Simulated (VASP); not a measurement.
Method: PBE GGA, VASP's PBE PAW potentials (set 64) (plane waves; VASP 6.6.1).

The input files of a VASP run:

**KPOINTS**
```
Automatic
0
gamma
10 10 6
0 0 0
```

File POSCAR:
```
MnSb
1
    4.0801247640     0.0000000000     0.0000000000
   -2.0400623820     3.5334919617    -0.0000000000
   -0.0000000000     0.0000000000     5.5957686828
Mn Sb
2 2
Direct
  1.0000000000   0.0000000000   0.0000000000
  1.0000000000   0.0000000000   0.5000000000
  0.6666670000   0.3333330000   0.7500000000
  0.3333330000   0.6666670000   0.2500000000
```

### INCAR
```
LASPH  =  T   # aspherical one-centre terms
ISMEAR  =  0
PREC  =  Accurate
GGA  =  PE   # PBE
SIGMA  =  0.05
SYSTEM  =  MnSb
ENCUT  =  400   # plane-wave cut-off (eV)
EDIFF  =  1E-6
ISIF  =  2   # forces and stress, cell fixed
LREAL  =  F
LCHARG  =  F
LMAXMIX  =  4   # l cut-off of mixed one-centre charges
ALGO  =  Normal
NELM  =  100   # most electronic steps
LORBIT  =  11   # lm-projected
LWAVE  =  F
ISPIN  =  2   # spin-polarised
```

POTCAR, in this order: Mn_pv Sb (PBE.64 set). Program: vasp_std. The INCAR's line for the spin-polarised start is left out here.

Output of the run:

File OSZICAR:
```
       N       E                     dE             d eps       ncg     rms          rms(c)
DAV:   1     0.268834018834E+03    0.26883E+03   -0.17001E+04  6592   0.119E+03
DAV:   2    -0.130872681412E+02   -0.28192E+03   -0.27204E+03  5824   0.354E+02
DAV:   3    -0.278518832122E+02   -0.14765E+02   -0.14348E+02  6956   0.882E+01
DAV:   4    -0.281638737856E+02   -0.31199E+00   -0.31122E+00  6163   0.126E+01
DAV:   5    -0.281701872043E+02   -0.63134E-02   -0.63123E-02  6552   0.211E+00    0.149E+01
DAV:   6    -0.296409874812E+02   -0.14708E+01   -0.35642E+01  6063   0.578E+01    0.200E+01
DAV:   7    -0.262704446901E+02    0.33705E+01   -0.14241E+01  5847   0.405E+01    0.618E+00
DAV:   8    -0.263781424110E+02   -0.10770E+00   -0.77342E-01  5894   0.480E+00    0.292E+00
DAV:   9    -0.263676231436E+02    0.10519E-01   -0.20561E-01  6049   0.372E+00    0.125E+00
DAV:  10    -0.263714318347E+02   -0.38087E-02   -0.17591E-02  5976   0.925E-01    0.773E-01
DAV:  11    -0.263724403080E+02   -0.10085E-02   -0.20841E-03  6494   0.389E-01    0.397E-01
DAV:  12    -0.263727083996E+02   -0.26809E-03   -0.11896E-03  6397   0.296E-01    0.160E-01
DAV:  13    -0.263727086611E+02   -0.26149E-06   -0.16147E-04  6097   0.903E-02    0.101E-01
DAV:  14    -0.263727275411E+02   -0.18880E-04   -0.10163E-04  6186   0.811E-02    0.302E-02
DAV:  15    -0.263727243210E+02    0.32201E-05   -0.39767E-06  5384   0.146E-02    0.129E-02
DAV:  16    -0.263727220589E+02    0.22621E-05   -0.67551E-07  2907   0.652E-03    0.112E-03
DAV:  17    -0.263727221904E+02   -0.13153E-06   -0.16383E-07  2842   0.259E-03
   1 F= -.26372722E+02 E0= -.26371262E+02  d E =-.292052E-02  mag=     6.3754
```

File OUTCAR:
```
------------------------ aborting loop because EDIFF is reached ----------------------------------------
  FORCE on cell =-STRESS in cart. coord.  units (eV):
  Direction    XX          YY          ZZ          XY          YZ          ZX
  --------------------------------------------------------------------------------------
  Total        0.1203986      0.1203987     -0.0768865     -0.0000000      0.0000000      0.0000000
  in kB        2.3910841      2.3910845     -1.5269441     -0.0000000      0.0000000      0.0000000
  external PRESSURE =       1.0850748 kB  Pullay stress =       0.0000000 kB
  volume of cell :       80.67
      direct lattice vectors                 reciprocal lattice vectors
     4.080124764  0.000000000  0.000000000     0.245090544  0.141503081  0.000000000
    -2.040062382  3.533491962  0.000000000     0.000000000  0.283006162  0.000000000
     0.000000000  0.000000000  5.595768683     0.000000000  0.000000000  0.178706458
 POSITION                                       TOTAL-FORCE (eV/Angst)
 -----------------------------------------------------------------------------------
      0.00000      0.00000      0.00000         0.000000      0.000000     -0.000000
      0.00000      0.00000      2.79788         0.000000      0.000000     -0.000000
      2.04006      1.17783      4.19683         0.000000     -0.000000      0.000000
     -0.00000      2.35566      1.39894        -0.000000      0.000000      0.000000
 -----------------------------------------------------------------------------------
    total drift:                               -0.000000      0.000000      0.000000
  FREE ENERGIE OF THE ION-ELECTRON SYSTEM (eV)
  ---------------------------------------------------
  free  energy   TOTEN  =       -26.3727221904 eV

  energy  without entropy=      -26.3698016715  energy(sigma->0) =      -26.37126193

 total charge

# of ion       s       p       d       tot
------------------------------------------
    1        0.286   6.235   5.075  11.596
    2        0.286   6.235   5.075  11.596
    3        1.132   1.292   0.050   2.474
    4        1.132   1.292   0.050   2.474
--------------------------------------------------
tot          2.836  15.054  10.249  28.139

 magnetization (x)

# of ion       s       p       d       tot
------------------------------------------
    1        0.034   0.029   3.157   3.219
    2        0.034   0.029   3.157   3.219
    3        0.005  -0.131   0.007  -0.119
    4        0.005  -0.131   0.007  -0.119
--------------------------------------------------
tot          0.078  -0.205   6.327   6.200
```
(Selected blocks of OUTCAR.)

The run has a spin-polarised start. Other spin orders were not tried in this run.

The structure comes from a computed database's MnSb entry (P6_3/mmc); how it stands against other phases isn't given here. It was relaxed first, which changed the volume by -7 %.
